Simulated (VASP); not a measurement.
OSZICAR of a VASP run on CsBr (CsCl type):

OSZICAR:
```
       N       E                     dE             d eps       ncg     rms          rms(c)
DAV:   1     0.583002279291E+02    0.58300E+02   -0.66603E+03   480   0.113E+03
DAV:   2    -0.386186806668E+02   -0.96919E+02   -0.90640E+02   744   0.187E+02
DAV:   3    -0.458644674607E+02   -0.72458E+01   -0.72230E+01   596   0.575E+01
DAV:   4    -0.459317157959E+02   -0.67248E-01   -0.67220E-01   556   0.657E+00
DAV:   5    -0.459322867748E+02   -0.57098E-03   -0.57092E-03   608   0.595E-01    0.174E+00
DAV:   6    -0.424176075143E+02    0.35147E+01   -0.54459E-01   524   0.664E+00    0.144E+00
DAV:   7    -0.416001285567E+02    0.81748E+00   -0.47213E-01   500   0.579E+00    0.511E-01
DAV:   8    -0.423518490339E+02   -0.75172E+00   -0.40288E-01   480   0.712E+00    0.494E-01
DAV:   9    -0.421218043750E+02    0.23004E+00   -0.14065E-01   488   0.499E+00    0.263E-01
DAV:  10    -0.423240440104E+02   -0.20224E+00   -0.16082E-01   480   0.470E+00    0.746E-02
DAV:  11    -0.422939122947E+02    0.30132E-01   -0.28029E-02   504   0.219E+00    0.662E-02
DAV:  12    -0.423081228222E+02   -0.14211E-01   -0.74019E-03   496   0.113E+00    0.407E-02
DAV:  13    -0.423069275438E+02    0.11953E-02   -0.31919E-04   556   0.235E-01    0.331E-02
DAV:  14    -0.423086996054E+02   -0.17721E-02   -0.77922E-04   496   0.365E-01    0.724E-03
DAV:  15    -0.423087724097E+02   -0.72804E-04   -0.67856E-05   548   0.117E-01    0.236E-03
DAV:  16    -0.423087956528E+02   -0.23243E-04   -0.60829E-06   528   0.335E-02    0.223E-03
DAV:  17    -0.423087805552E+02    0.15098E-04   -0.56169E-06   524   0.317E-02    0.121E-03
DAV:  18    -0.423088000145E+02   -0.19459E-04   -0.10287E-05   504   0.451E-02    0.415E-04
DAV:  19    -0.423088000655E+02   -0.50942E-07   -0.13763E-07   460   0.430E-03
   1 F= -.42308800E+02 E0= -.42308800E+02  d E =-.163833E-14
```

Which electronic solver shows in the log?

It is blocked Davidson (ALGO = Normal, or the opening steps of other solvers). The INCAR had ALGO = Normal.

Can the final energy be trusted as converged?

Self-consistency was reached. It stopped with EDIFF = 1E-7, NELM = 100 (r2SCAN meta-GGA, plane waves, VASP's PBE PAW potentials (set 64)).

The compound is CsBr in the CsCl type structure. This cell is one point of a volume scan, at 0.94 of the reference volume.
